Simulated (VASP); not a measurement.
Given:

```
Li2Te
1.0
    0.00000     3.22491     3.22491
    3.22491     0.00000     3.22491
    3.22491     3.22491     0.00000
Li Te
2 1
Cartesian
  1.61245   1.61245   1.61245
  4.83736   4.83736   4.83736
  0.00000   0.00000   0.00000
```

These are PBEsol GGA, VASP's PBE PAW potentials (set 64) (plane waves; VASP) values and carry that method's errors. Run with 520 eV cut-off, 8×8×8 Γ-centred mesh, Gaussian smearing of 0.010 eV, potentials Li_sv Te.

Give the direction-averaged independent-particle dielectric function (no local fields, no excitons; a broadening of 0.1 eV leaves a tail below the gap, and fine structure carries the noise of the k-mesh).

```tsv
ħω (eV)	ε₁	ε₂
0.00	5.65	0.00
0.30	5.66	0.01
0.70	5.73	0.03
1.00	5.83	0.04
1.40	6.01	0.06
1.70	6.21	0.08
2.10	6.58	0.11
2.50	7.13	0.17
2.80	7.75	0.27
3.20	8.64	0.67
3.50	10.49	1.37
3.90	12.37	2.90
4.20	11.61	6.45
4.60	13.37	15.13
5.00	1.55	14.51
5.30	1.28	14.25
5.70	2.14	14.41
6.00	-7.19	10.26
6.40	-4.66	4.39
6.80	-2.98	3.42
7.10	-2.20	3.54
7.50	-1.84	3.26
7.80	-2.31	3.98
8.20	-2.26	2.14
8.50	-2.50	1.73
8.90	-1.70	1.27
9.30	-1.51	0.94
9.60	-1.09	0.70
10.00	-0.79	1.21
10.30	-0.90	0.82
10.70	-1.20	0.85
11.10	-0.56	0.51
```
ε₂ peaks at 4.7 eV (height 16.9), 5.3 eV (height 14.3), 5.8 eV (height 16.7); ε₁(0) averages 5.65, so the electronic refractive index below the gap tends to √5.65 = 2.38.

The compound is Li2Te in the antifluorite structure. It was relaxed first.
